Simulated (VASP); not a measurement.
# SrMg3 (Pm-3m) in VASP: further runs

The runs below take SrMg3 through single point, with PBEsol.

Program: VASP 6.6.1. These are calculated values, not measurements. Logs are shortened: lines on timing, memory, paths and dates and some standing lists are left out, and cuts for length are marked.

## Step 1: The cell of the first run

The structure is cubic, space group Pm-3m (No. 221). Conventional cell: a = 4.897 Å, b = 4.897 Å, c = 4.897 Å, α = 90.00°, β = 90.00°, γ = 90.00°. Within 4.6 Å of Sr (site symmetry m-3m) lie 12 Mg at 3.46 Å. Within 4.6 Å of Mg (site symmetry 4/mmm) lie 4 Sr at 3.46 Å and 8 Mg at 3.46 Å.

## Step 2: Single point, PBEsol

INCAR reads:

```
  PREC = Accurate
  ENCUT = 600
  EDIFF = 1E-6
  ISMEAR = 1
  SIGMA = 0.05
  LREAL = False
  LASPH = True
  NELM = 120
  ALGO = Normal
  ISIF = 2
  LWAVE = False
  LCHARG = False
  GGA = PS
  NBANDS = 16
  GGA_COMPAT = False
```

KPOINTS reads:

```
Automatic mesh
0
Gamma
  4 4 4
```

POSCAR reads:

```
SrMg3
1.0
    4.8968914619      0.0000000000      0.0000000000
    0.0000000000      4.8968914619      0.0000000000
    0.0000000000      0.0000000000      4.8968914619
Sr Mg
1 3
Direct
    0.0000000000      0.0000000000      0.0000000000
    0.0000000000      0.5000000000      0.5000000000
    0.5000000000      0.0000000000      0.5000000000
    0.5000000000      0.5000000000      0.0000000000
```

Potentials or basis: VASP PAW PBE potentials, release 64 (Sr_sv, Mg).

The run is started by

```sh
> cat potpaw_PBE.64/Sr_sv/POTCAR potpaw_PBE.64/Mg/POTCAR > POTCAR
> mpirun -np 1 vasp_std > vasp.out
```

OUTCAR:

```text
PREC = Accurate
   ENCUT = 600
   EDIFF = 1E-6
   ISMEAR = 1
   LREAL = False
   LASPH = True
   NELM = 120
   ISIF = 2
   GGA = PS

 ion  position               nearest neighbor table
   1  0.000  0.000  0.000-   2 3.46   3 3.46   4 3.46   2 3.46   3 3.46   2 3.46   4 3.46   2 3.46
                             3 3.46   4 3.46   3 3.46   4 3.46
   2  0.000  0.500  0.500-   1 3.46   3 3.46   4 3.46   1 3.46   4 3.46   1 3.46   3 3.46   1 3.46
                             3 3.46   4 3.46   4 3.46   3 3.46
   3  0.500  0.000  0.500-   1 3.46   2 3.46   4 3.46   1 3.46   4 3.46   2 3.46   4 3.46   4 3.46
                             1 3.46   2 3.46   1 3.46   2 3.46
   4  0.500  0.500  0.000-   1 3.46   2 3.46   3 3.46   2 3.46   3 3.46   1 3.46   3 3.46   3 3.46
                             1 3.46   2 3.46   2 3.46   1 3.46

  LATTYP: Found a simple cubic cell.
 ALAT       =     4.8968914619

  Lattice vectors:

 A1 = (   4.8968914619,   0.0000000000,   0.0000000000)
 A2 = (   0.0000000000,   4.8968914619,   0.0000000000)
 A3 = (   0.0000000000,   0.0000000000,   4.8968914619)

Analysis of symmetry for initial positions (statically):
=====================================================================
 Subroutine PRICEL returns:
 Original cell was already a primitive cell.

 Routine SETGRP: Setting up the symmetry group for a
 simple cubic supercell.

 Subroutine GETGRP returns: Found 48 space group operations
 (whereof 48 operations were pure point group operations)
 out of a pool of 48 trial point group operations.

The static configuration has the point symmetry O_h .

Analysis of symmetry for dynamics (positions and initial velocities):
=====================================================================
 Subroutine PRICEL returns:
 Original cell was already a primitive cell.

 Routine SETGRP: Setting up the symmetry group for a
 simple cubic supercell.

 Subroutine GETGRP returns: Found 48 space group operations
 (whereof 48 operations were pure point group operations)
 out of a pool of 48 trial point group operations.

The dynamic configuration has the point symmetry O_h .

 Subroutine INISYM returns: Found 48 space group operations
 (whereof 48 operations are pure point group operations),
 and found     1 'primitive' translations

----------------------------------------------------------------------------------------

                                     Primitive cell

  volume of cell :     117.4252

  direct lattice vectors                    reciprocal lattice vectors
     4.896891462  0.000000000  0.000000000     0.204211183  0.000000000  0.000000000
     0.000000000  4.896891462  0.000000000     0.000000000  0.204211183  0.000000000
     0.000000000  0.000000000  4.896891462     0.000000000  0.000000000  0.204211183

  length of vectors
     4.896891462  4.896891462  4.896891462     0.204211183  0.204211183  0.204211183

  position of ions in fractional coordinates (direct lattice)
     0.000000000  0.000000000  0.000000000
     0.000000000  0.500000000  0.500000000
     0.500000000  0.000000000  0.500000000
     0.500000000  0.500000000  0.000000000

  ion indices of the primitive-cell ions
   primitive index   ion index
                 1           1
                 2           2
                 3           3
                 4           4

----------------------------------------------------------------------------------------

 KPOINTS: Automatic mesh

Automatic generation of k-mesh.
 Grid dimensions read from file:
 generate k-points for:    4    4    4

 Generating k-lattice:

  Cartesian coordinates                     Fractional coordinates (reciprocal lattice)
     0.051052796  0.000000000  0.000000000     0.250000000  0.000000000  0.000000000
     0.000000000  0.051052796  0.000000000     0.000000000  0.250000000  0.000000000
     0.000000000  0.000000000  0.051052796     0.000000000  0.000000000  0.250000000

  Length of vectors
     0.051052796  0.051052796  0.051052796

  Shift w.r.t. Gamma in fractional coordinates (k-lattice)
     0.000000000  0.000000000  0.000000000

 Subroutine IBZKPT returns following result:
 ===========================================

 Found     10 irreducible k-points:

 Following reciprocal coordinates:
            Coordinates               Weight
  0.000000  0.000000  0.000000      1.000000
  0.250000  0.000000  0.000000      6.000000
  0.500000  0.000000  0.000000      3.000000
  0.250000  0.250000  0.000000     12.000000
  0.500000  0.250000  0.000000     12.000000
  0.500000  0.500000  0.000000      3.000000
  0.250000  0.250000  0.250000      8.000000
  0.500000  0.250000  0.250000     12.000000
  0.500000  0.500000  0.250000      6.000000
  0.500000  0.500000  0.500000      1.000000
   k-points           NKPTS =     10   k-points in BZ     NKDIM =     10   number of bands    NBANDS=     16
   number of dos      NEDOS =    301   number of ions     NIONS =      4
   total plane-waves  NPLWV =  64000
   dimension x,y,z NGX =    40 NGY =   40 NGZ =   40
   dimension x,y,z NGXF=    80 NGYF=   80 NGZF=   80
   ions per type =               1   3
   NGX,Y,Z   is equivalent  to a cutoff of  13.58, 13.58, 13.58 a.u.
   NGXF,Y,Z  is equivalent  to a cutoff of  27.16, 27.16, 27.16 a.u.
 SYSTEM =  unknown system
   PREC   = accura    normal or accurate (medium, high low for compatibility)
   ISTART =      0    job   : 0-new  1-cont  2-samecut
   ICHARG =      2    charge: 1-file 2-atom 10-const
   ISPIN  =      1    spin polarized calculation?
   LNONCOLLINEAR =      F non collinear calculations
   LSORBIT =      F    spin-orbit coupling
   LASPH  =      T    aspherical Exc in radial PAW
   ENCUT  =  600.0 eV  44.10 Ry    6.64 a.u.   9.78  9.78  9.78*2*pi/ulx,y,z
   NELM   =    120;   NELMIN=  2; NELMDL= -5     # of ELM steps
   EDIFF  = 0.1E-05   stopping-criterion for ELM
   LREAL  =      F    real-space projection
[... 7 lines left out ...]
   TEBEG  =    0.0;   TEEND  =   0.0 temperature during run
   PSTRESS=    0.0 pullay stress
   NELECT =      16.0000    total number of electrons
   NUPDOWN=      -1.0000    fix difference up-down
   EMIN   =  10.00;   EMAX   =-10.00  energy-range for DOS
   EFERMI =   0.00;   METHOD = LEGACY
   ISMEAR =     1;   SIGMA  =   0.05  broadening in eV -4-tet -1-fermi 0-gaus
   EFERMI_NEDOS =   21; number of points for ismear=-14 and -15
   IALGO  =     38    algorithm
   IMIX   =      4    mixing-type and parameters
     AMIX     =   0.40;   BMIX     =  1.00
     AMIX_MAG =   1.60;   BMIX_MAG =  1.00
  volume/ion in A,a.u.               =      29.36       198.11
  Fermi-wavevector in a.u.,A,eV,Ry     =   0.842418  1.591939  9.655622  0.709668
  Thomas-Fermi vector in A             =   1.957121
   LORBIT       =      0    0 simple, 1 ext, 2 COOP (PROOUT), +10 PAW based schemes
   GGA     = PS    functional components
   LHFCALC =     F    Hartree Fock is set to
   AEXX    =    0.0000 exact exchange contribution
   IVDW    =     0    specifies the selected vdW correction
   LEPSILON=     F    determine dielectric tensor
   LRPA    =     F    only Hartree local field effects (RPA)
 non-spin polarized calculation
 Methfessel and Paxton  Order N= 1 SIGMA  =   0.05
  energy-cutoff  :      600.00
  volume of cell :      117.43
 maximum number of plane-waves:      3952
 NGX is ok and might be reduce to    40
   NGX = 19   NGY = 19   NGZ = 19

 number of electron      16.0000000 magnetization

 Free energy of the ion-electron system (eV)
  ---------------------------------------------------
  ext. energy  EPLUGINS =         0.00000000
  ---------------------------------------------------
  free energy    TOTEN  =        -6.93873541 eV

  energy without entropy =       -6.93741798  energy(sigma->0) =       -6.93829626

 E-fermi :   2.1445     XC(G=0):  -8.2808

 val. band max:        2.1225759964   @ k =   0.5000   0.2500   0.2500
 cond. band min:       2.2692371792   @ k =   0.5000   0.5000   0.2500
 fundamental gap:      0.1466611828
 Fermi energy:         2.1444558384

 k-point     1 :       0.0000    0.0000    0.0000
  band No.  band energies     occupation
      1     -33.3307      2.00000
      2     -15.4135      2.00000
      3     -15.4135      2.00000
      4     -15.4135      2.00000
      5      -3.5845      2.00000
      6       1.5008      2.00000
[... 8 lines left out ...]
     15       7.3417      0.00000
     16       7.3417      0.00000

 k-point     2 :       0.2500    0.0000    0.0000
  band No.  band energies     occupation
      1     -33.3303      2.00000
      2     -15.4328      2.00000
      3     -15.4120      2.00000
      4     -15.4120      2.00000
      5      -3.1503      2.00000
      6      -0.0649      2.00000
[... 8 lines left out ...]
     15       5.7972      0.00000
     16       8.0145      0.00000

 k-point     3 :       0.5000    0.0000    0.0000
  band No.  band energies     occupation
      1     -33.3299      2.00000
      2     -15.4519      2.00000
      3     -15.4104      2.00000
      4     -15.4104      2.00000
      5      -2.0414      2.00000
      6      -1.7791      2.00000
[... 8 lines left out ...]
     15       5.6261      0.00000
     16       7.3788      0.00000

 k-point     4 :       0.2500    0.2500    0.0000
  band No.  band energies     occupation
      1     -33.3299      2.00000
      2     -15.4313      2.00000
      3     -15.4300      2.00000
      4     -15.4105      2.00000
      5      -2.7359      2.00000
      6       0.2440      2.00000
[... 8 lines left out ...]
     15       6.7748      0.00000
     16       6.7866      0.00000
[... 58 lines left out ...]
 k-point     8 :       0.5000    0.2500    0.2500
  band No.  band energies     occupation
      1     -33.3291      2.00000
      2     -15.4466      2.00000
      3     -15.4271      2.00000
      4     -15.4260      2.00000
      5      -1.4366      2.00000
      6      -0.9149      2.00000
[... 8 lines left out ...]
     15       6.8057      0.00000
     16       6.8123      0.00000

 k-point     9 :       0.5000    0.5000    0.2500
  band No.  band energies     occupation
      1     -33.3287      2.00000
      2     -15.4440      2.00000
      3     -15.4440      2.00000
      4     -15.4245      2.00000
      5      -0.7679      2.00000
      6      -0.1356      2.00000
[... 8 lines left out ...]
     15       7.3343      0.00000
     16       7.3347      0.00000

 k-point    10 :       0.5000    0.5000    0.5000
  band No.  band energies     occupation
      1     -33.3283      2.00000
      2     -15.4414      2.00000
      3     -15.4414      2.00000
      4     -15.4414      2.00000
      5       0.1118      2.00000
      6       0.1118      2.00000
[... 8 lines left out ...]
     15       8.0577      0.00000
     16       8.0577      0.00000

------------------------ aborting loop because EDIFF is reached ----------------------------------------

  FORCE on cell =-STRESS in cart. coord.  units (eV):
  Direction    XX          YY          ZZ          XY          YZ          ZX
  --------------------------------------------------------------------------------------
  -------------------------------------------------------------------------------------
  Total        0.0040219      0.0040219      0.0040219     -0.0000000      0.0000000     -0.0000000
  in kB        0.0548762      0.0548762      0.0548762     -0.0000000      0.0000000     -0.0000000
  external PRESSURE =       0.0548762 kB  Pullay stress =       0.0000000 kB

 VOLUME and BASIS-vectors are now :
 -----------------------------------------------------------------------------
  energy-cutoff  :      600.00
  volume of cell :      117.43
      direct lattice vectors                 reciprocal lattice vectors
     4.896891462  0.000000000  0.000000000     0.204211183  0.000000000  0.000000000
     0.000000000  4.896891462  0.000000000     0.000000000  0.204211183  0.000000000
     0.000000000  0.000000000  4.896891462     0.000000000  0.000000000  0.204211183

 POSITION                                       TOTAL-FORCE (eV/Angst)
 -----------------------------------------------------------------------------------
      0.00000      0.00000      0.00000         0.000000      0.000000      0.000000
      0.00000      2.44845      2.44845         0.000000      0.000000      0.000000
      2.44845      0.00000      2.44845         0.000000      0.000000      0.000000
      2.44845      2.44845      0.00000         0.000000      0.000000      0.000000
 -----------------------------------------------------------------------------------
    total drift:                               -0.000000      0.000000      0.000000

  FREE ENERGIE OF THE ION-ELECTRON SYSTEM (eV)
  ---------------------------------------------------
  free  energy   TOTEN  =        -6.9387354063 eV

  energy  without entropy=       -6.9374179795  energy(sigma->0) =       -6.93829626
```

It took 26 s on 1 thread of Intel Xeon 8481C, shared host; peak memory 0.24 GiB.

Results:

```yaml
Free_energy: -6.9387 eV
Pressure: 0.0 GPa
Band_gap_on_the_k_mesh: zero (bands 8 and 9 overlap by 0.90 eV)
```

Caveat: the PAW data sets were made with another functional, which shifts forces and pressure a little.

[end of part 1 of 2]

The gap in the log of VASP goes by the Fermi energy; the results here count the filled bands.